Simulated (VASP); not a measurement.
# NaY3 (Pm-3m) in VASP: single point with PBEsol

Aim: the single point of NaY3 with PBEsol.

Program: VASP 6.6.1. These are calculated values, not measurements. Logs are shortened: lines on timing, memory, paths and dates and some standing lists are left out, and cuts for length are marked.

## (1) The cell of the first run

The structure is cubic, space group Pm-3m (No. 221). The conventional cell has a = 4.987 Å, b = 4.987 Å, c = 4.987 Å, α = 90.00°, β = 90.00°, γ = 90.00°. Within 4.6 Å of Na (site symmetry m-3m) lie 12 Y at 3.53 Å. Within 4.6 Å of Y (site symmetry 4/mmm) lie 4 Na at 3.53 Å and 8 Y at 3.53 Å.

## (2) Single point, PBEsol

Input file INCAR:

```
SYSTEM = NaY3
  PREC = Accurate
  ENCUT = 520
  EDIFF = 1E-7
  ISMEAR = 1
  SIGMA = 0.1
  LREAL = .FALSE.
  LASPH = .TRUE.
  NELM = 100
  ALGO = Normal
  ISIF = 2
  LWAVE = .FALSE.
  LCHARG = .FALSE.
  GGA = PS
  NBANDS = 28
```

Input file KPOINTS:

```
regular mesh
0
G
  5 5 5
  0 0 0
```

Input file POSCAR:

```
NaY3
1.0
    4.9865778750      0.0000000000      0.0000000000
    0.0000000000      4.9865778750      0.0000000000
    0.0000000000      0.0000000000      4.9865778750
Na Y
1 3
Direct
    0.0000000000      0.0000000000      0.0000000000
    0.0000000000      0.5000000000      0.5000000000
    0.5000000000      0.0000000000      0.5000000000
    0.5000000000      0.5000000000      0.0000000000
```

Potentials or basis: VASP PAW PBE potentials, release 64 (Na_pv, Y_sv).

Launch:

```bash
$ cat potpaw_PBE.64/Na_pv/POTCAR potpaw_PBE.64/Y_sv/POTCAR > POTCAR
$ mpirun -np 1 vasp_std > vasp.out
```

OUTCAR:

```text
SYSTEM = NaY3
   PREC = Accurate
   ENCUT = 520
   EDIFF = 1E-7
   ISMEAR = 1
   LREAL = .FALSE.
   LASPH = .TRUE.
   NELM = 100
   ISIF = 2
   GGA = PS

 ion  position               nearest neighbor table
   1  0.000  0.000  0.000-   2 3.53   3 3.53   4 3.53   2 3.53   3 3.53   2 3.53   4 3.53   2 3.53
                             3 3.53   4 3.53   3 3.53   4 3.53
   2  0.000  0.500  0.500-   1 3.53   3 3.53   4 3.53   1 3.53   4 3.53   1 3.53   3 3.53   1 3.53
                             3 3.53   4 3.53   4 3.53   3 3.53
   3  0.500  0.000  0.500-   1 3.53   2 3.53   4 3.53   1 3.53   4 3.53   2 3.53   4 3.53   4 3.53
                             1 3.53   2 3.53   1 3.53   2 3.53
   4  0.500  0.500  0.000-   1 3.53   2 3.53   3 3.53   2 3.53   3 3.53   1 3.53   3 3.53   3 3.53
                             1 3.53   2 3.53   2 3.53   1 3.53

  LATTYP: Found a simple cubic cell.
 ALAT       =     4.9865778750

  Lattice vectors:

 A1 = (   4.9865778750,   0.0000000000,   0.0000000000)
 A2 = (   0.0000000000,   4.9865778750,   0.0000000000)
 A3 = (   0.0000000000,   0.0000000000,   4.9865778750)

Analysis of symmetry for initial positions (statically):
=====================================================================
 Subroutine PRICEL returns:
 Original cell was already a primitive cell.

 Routine SETGRP: Setting up the symmetry group for a
 simple cubic supercell.

 Subroutine GETGRP returns: Found 48 space group operations
 (whereof 48 operations were pure point group operations)
 out of a pool of 48 trial point group operations.

The static configuration has the point symmetry O_h .

Analysis of symmetry for dynamics (positions and initial velocities):
=====================================================================
 Subroutine PRICEL returns:
 Original cell was already a primitive cell.

 Routine SETGRP: Setting up the symmetry group for a
 simple cubic supercell.

 Subroutine GETGRP returns: Found 48 space group operations
 (whereof 48 operations were pure point group operations)
 out of a pool of 48 trial point group operations.

The dynamic configuration has the point symmetry O_h .

 Subroutine INISYM returns: Found 48 space group operations
 (whereof 48 operations are pure point group operations),
 and found     1 'primitive' translations

----------------------------------------------------------------------------------------

                                     Primitive cell

  volume of cell :     123.9960

  direct lattice vectors                    reciprocal lattice vectors
     4.986577875  0.000000000  0.000000000     0.200538330  0.000000000  0.000000000
     0.000000000  4.986577875  0.000000000     0.000000000  0.200538330  0.000000000
     0.000000000  0.000000000  4.986577875     0.000000000  0.000000000  0.200538330

  length of vectors
     4.986577875  4.986577875  4.986577875     0.200538330  0.200538330  0.200538330

  position of ions in fractional coordinates (direct lattice)
     0.000000000  0.000000000  0.000000000
     0.000000000  0.500000000  0.500000000
     0.500000000  0.000000000  0.500000000
     0.500000000  0.500000000  0.000000000

  ion indices of the primitive-cell ions
   primitive index   ion index
                 1           1
                 2           2
                 3           3
                 4           4

----------------------------------------------------------------------------------------

 KPOINTS: regular mesh

Automatic generation of k-mesh.
 Grid dimensions read from file:
 generate k-points for:    5    5    5

 Generating k-lattice:

  Cartesian coordinates                     Fractional coordinates (reciprocal lattice)
     0.040107666  0.000000000  0.000000000     0.200000000  0.000000000  0.000000000
     0.000000000  0.040107666  0.000000000     0.000000000  0.200000000  0.000000000
     0.000000000  0.000000000  0.040107666     0.000000000  0.000000000  0.200000000

  Length of vectors
     0.040107666  0.040107666  0.040107666

  Shift w.r.t. Gamma in fractional coordinates (k-lattice)
     0.000000000  0.000000000  0.000000000

 Subroutine IBZKPT returns following result:
 ===========================================

 Found     10 irreducible k-points:

 Following reciprocal coordinates:
            Coordinates               Weight
  0.000000  0.000000  0.000000      1.000000
  0.200000  0.000000  0.000000      6.000000
  0.400000  0.000000  0.000000      6.000000
  0.200000  0.200000  0.000000     12.000000
  0.400000  0.200000  0.000000     24.000000
  0.400000  0.400000  0.000000     12.000000
  0.200000  0.200000  0.200000      8.000000
  0.400000  0.200000  0.200000     24.000000
  0.400000  0.400000  0.200000     24.000000
  0.400000  0.400000  0.400000      8.000000
   k-points           NKPTS =     10   k-points in BZ     NKDIM =     10   number of bands    NBANDS=     28
   number of dos      NEDOS =    301   number of ions     NIONS =      4
   total plane-waves  NPLWV =  64000
   dimension x,y,z NGX =    40 NGY =   40 NGZ =   40
   dimension x,y,z NGXF=    80 NGYF=   80 NGZF=   80
   ions per type =               1   3
   NGX,Y,Z   is equivalent  to a cutoff of  13.34, 13.34, 13.34 a.u.
   NGXF,Y,Z  is equivalent  to a cutoff of  26.67, 26.67, 26.67 a.u.
 SYSTEM =  NaY3
   PREC   = accura    normal or accurate (medium, high low for compatibility)
   ISTART =      0    job   : 0-new  1-cont  2-samecut
   ICHARG =      2    charge: 1-file 2-atom 10-const
   ISPIN  =      1    spin polarized calculation?
   LNONCOLLINEAR =      F non collinear calculations
   LSORBIT =      F    spin-orbit coupling
   LASPH  =      T    aspherical Exc in radial PAW
   ENCUT  =  520.0 eV  38.22 Ry    6.18 a.u.   9.27  9.27  9.27*2*pi/ulx,y,z
   NELM   =    100;   NELMIN=  2; NELMDL= -5     # of ELM steps
   EDIFF  = 0.1E-06   stopping-criterion for ELM
   LREAL  =      F    real-space projection
   EDIFFG = 0.1E-05   stopping-criterion for IOM
   NSW    =      0    number of steps for IOM
   IBRION =     -1    ionic relax: 0-MD 1-quasi-New 2-CG
   NFREE  =      0    steps in history (QN), initial steepest desc. (CG)
   ISIF   =      2    stress and relaxation
   ISYM   =      2    0-nonsym 1-usesym 2-fastsym
   POTIM  = 0.5000    time-step for ionic-motion
   TEBEG  =    0.0;   TEEND  =   0.0 temperature during run
   PSTRESS=    0.0 pullay stress
   NELECT =      40.0000    total number of electrons
   NUPDOWN=      -1.0000    fix difference up-down
   EMIN   =  10.00;   EMAX   =-10.00  energy-range for DOS
   EFERMI =   0.00;   METHOD = LEGACY
   ISMEAR =     1;   SIGMA  =   0.10  broadening in eV -4-tet -1-fermi 0-gaus
   EFERMI_NEDOS =   21; number of points for ismear=-14 and -15
   IALGO  =     38    algorithm
   IMIX   =      4    mixing-type and parameters
     AMIX     =   0.40;   BMIX     =  1.00
     AMIX_MAG =   1.60;   BMIX_MAG =  1.00
  volume/ion in A,a.u.               =      31.00       209.19
  Fermi-wavevector in a.u.,A,eV,Ry     =   1.122774  2.121735 17.151786  1.260621
  Thomas-Fermi vector in A             =   2.259436
   LORBIT       =      0    0 simple, 1 ext, 2 COOP (PROOUT), +10 PAW based schemes
   GGA     = PS    functional components
   LHFCALC =     F    Hartree Fock is set to
   AEXX    =    0.0000 exact exchange contribution
   IVDW    =     0    specifies the selected vdW correction
   LEPSILON=     F    determine dielectric tensor
   LRPA    =     F    only Hartree local field effects (RPA)
 non-spin polarized calculation
 Methfessel and Paxton  Order N= 1 SIGMA  =   0.10
  energy-cutoff  :      520.00
  volume of cell :      124.00
 maximum number of plane-waves:      3354
 NGX is ok and might be reduce to    40
   NGX = 19   NGY = 19   NGZ = 19

 number of electron      39.9999988 magnetization

 Free energy of the ion-electron system (eV)
  ---------------------------------------------------
  ext. energy  EPLUGINS =         0.00000000
  ---------------------------------------------------
  free energy    TOTEN  =       -20.54858665 eV

  energy without entropy =      -20.54369583  energy(sigma->0) =      -20.54695638

 E-fermi :   2.6530     XC(G=0):  -9.1495

 val. band max:        2.6404606382   @ k =   0.2000   0.2000   0.0000
 cond. band min:       2.6645293778   @ k =   0.4000   0.0000   0.0000
 fundamental gap:      0.0240687396
 Fermi energy:         2.6529512132

 k-point     1 :       0.0000    0.0000    0.0000
  band No.  band energies     occupation
      1     -40.1716      2.00000
      2     -40.0921      2.00000
      3     -40.0921      2.00000
      4     -20.8220      2.00000
      5     -20.8220      2.00000
      6     -20.8220      2.00000
[... 20 lines left out ...]
     27       5.4140      0.00000
     28       5.4140      0.00000

 k-point     2 :       0.2000    0.0000    0.0000
  band No.  band energies     occupation
      1     -40.1650      2.00000
      2     -40.0988      2.00000
      3     -40.0920      2.00000
      4     -20.8198      2.00000
      5     -20.8198      2.00000
      6     -20.8187      2.00000
[... 20 lines left out ...]
     27       5.7080      0.00000
     28       5.7080      0.00000

 k-point     3 :       0.4000    0.0000    0.0000
  band No.  band energies     occupation
      1     -40.1495      2.00000
      2     -40.1142      2.00000
      3     -40.0920      2.00000
      4     -20.8162      2.00000
      5     -20.8162      2.00000
      6     -20.8137      2.00000
[... 20 lines left out ...]
     27       5.0498      0.00000
     28       5.6044      0.00000

 k-point     4 :       0.2000    0.2000    0.0000
  band No.  band energies     occupation
      1     -40.1588      2.00000
      2     -40.1012      2.00000
      3     -40.0957      2.00000
      4     -20.8202      2.00000
      5     -20.8179      2.00000
      6     -20.8158      2.00000
[... 144 lines left out ...]
     27       5.2692      0.00000
     28       5.3548      0.00000

 k-point     9 :       0.4000    0.4000    0.2000
  band No.  band energies     occupation
      1     -40.1291      2.00000
      2     -40.1158      2.00000
      3     -40.1101      2.00000
      4     -20.8219      2.00000
      5     -20.8216      2.00000
      6     -20.8162      2.00000
[... 20 lines left out ...]
     27       5.0256      0.00000
     28       5.3273      0.00000

 k-point    10 :       0.4000    0.4000    0.4000
  band No.  band energies     occupation
      1     -40.1233      2.00000
      2     -40.1157      2.00000
      3     -40.1157      2.00000
      4     -20.8270      2.00000
      5     -20.8270      2.00000
      6     -20.8238      2.00000
[... 20 lines left out ...]
     27       5.2691      0.00000
     28       5.3056      0.00000

------------------------ aborting loop because EDIFF is reached ----------------------------------------

  FORCE on cell =-STRESS in cart. coord.  units (eV):
  Direction    XX          YY          ZZ          XY          YZ          ZX
  --------------------------------------------------------------------------------------
  -------------------------------------------------------------------------------------
  Total       -0.0840571     -0.0840571     -0.0840571      0.0000000      0.0000000      0.0000000
  in kB       -1.0861187     -1.0861187     -1.0861187      0.0000000      0.0000000      0.0000000
  external PRESSURE =      -1.0861187 kB  Pullay stress =       0.0000000 kB

 VOLUME and BASIS-vectors are now :
 -----------------------------------------------------------------------------
  energy-cutoff  :      520.00
  volume of cell :      124.00
      direct lattice vectors                 reciprocal lattice vectors
     4.986577875  0.000000000  0.000000000     0.200538330  0.000000000  0.000000000
     0.000000000  4.986577875  0.000000000     0.000000000  0.200538330  0.000000000
     0.000000000  0.000000000  4.986577875     0.000000000  0.000000000  0.200538330

 POSITION                                       TOTAL-FORCE (eV/Angst)
 -----------------------------------------------------------------------------------
      0.00000      0.00000      0.00000         0.000000      0.000000      0.000000
      0.00000      2.49329      2.49329         0.000000      0.000000      0.000000
      2.49329      0.00000      2.49329         0.000000      0.000000      0.000000
      2.49329      2.49329      0.00000         0.000000      0.000000      0.000000
 -----------------------------------------------------------------------------------
    total drift:                               -0.000000     -0.000000     -0.000000

  FREE ENERGIE OF THE ION-ELECTRON SYSTEM (eV)
  ---------------------------------------------------
  free  energy   TOTEN  =       -20.5485866495 eV

  energy  without entropy=      -20.5436958262  energy(sigma->0) =      -20.54695638
```

Run time: 68 s. Hardware: 1 thread of Intel Xeon 6975P-C (Granite Rapids), shared host; peak memory 0.25 GiB.

Results:

```
Free energy            : -20.5486 eV
Pressure               : -0.1 GPa
Band gap on the k mesh : zero (bands 20 and 21 overlap by 0.77 eV)
```

Caveat: the PAW data sets were made with another functional, which shifts forces and pressure a little.

The gap in the log of VASP goes by the Fermi energy; the results here count the filled bands.